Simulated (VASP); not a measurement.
# Nb2Sc2N4 (ordered alloy cell): computed properties

Method: PBEsol GGA, VASP's PBE PAW potentials (set 64) (plane waves; VASP).

For Nb$_{2}$Sc$_{2}$N$_{4}$, the space group is P4/mmm (123), the cell comes out as a = b = 3.117 Å, c = 4.381 Å, α = β = γ = 90.00° and the volume per atom is 10.64 Å^3/atom. The band gap (on the k-mesh) comes out as none (metal, semimetal or under 0.01 eV). The density is 6.47 g/cm³.

```yaml
crystal:
  lattice:
    - [4.40864, 0.00000, 0.00000]
    - [0.00000, 4.40864, 0.00000]
    - [0.00000, 0.00000, 4.38148]
  atoms:
    - { symbol: Sc, position: [0.00000, 0.00000, 0.00000] }
    - { symbol: Sc, position: [0.50000, 0.50000, 0.00000] }
    - { symbol: N, position: [0.50000, 0.50000, 0.50000] }
    - { symbol: N, position: [0.00000, 0.00000, 0.50000] }
    - { symbol: N, position: [0.00000, 0.50000, 0.00000] }
    - { symbol: N, position: [0.50000, 0.00000, 0.00000] }
    - { symbol: Nb, position: [0.50000, 0.00000, 0.50000] }
    - { symbol: Nb, position: [0.00000, 0.50000, 0.50000] }
```

The structure was generated: Nb2Sc2N4 was put into an ordered model structure (P4/mmm), which need not be its known phase. It was relaxed first. Symmetry was kept, so distortions that lower it aren't found.
